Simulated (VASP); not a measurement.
Input:

```xyz
4
Lattice="3.5898 0.0000 0.0000 0.0000 3.5898 0.0000 0.0000 0.0000 3.5898" Properties=species:S:1:pos:R:3 pbc="T T T"
Fe     0.0000     0.0000     0.0000
Ni     0.0000     1.7949     1.7949
Ni     1.7949     0.0000     1.7949
Ni     1.7949     1.7949     0.0000
```

All values below come from PBE GGA, VASP's PBE PAW potentials (set 64) (plane waves; VASP 6.6.1). Run with 300 eV cut-off, 9×9×9 Γ-centred mesh, Fermi-Dirac smearing of 0.10 eV, potentials Fe Ni.

At this cut-off the stress carries a Pulay error, which pulls relaxed volumes low. Energy and stress use the plane-wave basis of the starting cell. The run has a spin-polarised start.

Q: The ions, cell shape and volume are relaxed. Predict the relaxed structure.

A: 
```xyz
4
Lattice="3.5428 0.0000 0.0000 0.0000 3.5428 0.0000 0.0000 0.0000 3.5428" Properties=species:S:1:pos:R:3 pbc="T T T"
Fe     0.0000     0.0000     0.0000
Ni     0.0000     1.7714     1.7714
Ni     1.7714     0.0000     1.7714
Ni     1.7714     1.7714     0.0000
```
Space group Pm-3m (221), at a tolerance of 0.03 Å. The cell ends with 4.73 μB, on the sites 2.88 0.63 0.63 0.63 μB.

Q: How do energy and volume change from the first to the last step?

A: The energy (σ→0) changes by -10.5 meV/atom and the volume by -3.9 %, in 3 ionic steps.

The structure comes from a computed database's FeNi3 entry; how it stands against other phases isn't given here. This run relaxes it. Symmetry was kept, so distortions that lower it aren't found. The run is one of a series of settings (EDIFFG = -0.01, IBRION = 2, ISIF = 3, NSW = 50 against the base run), some of them coarse on purpose.
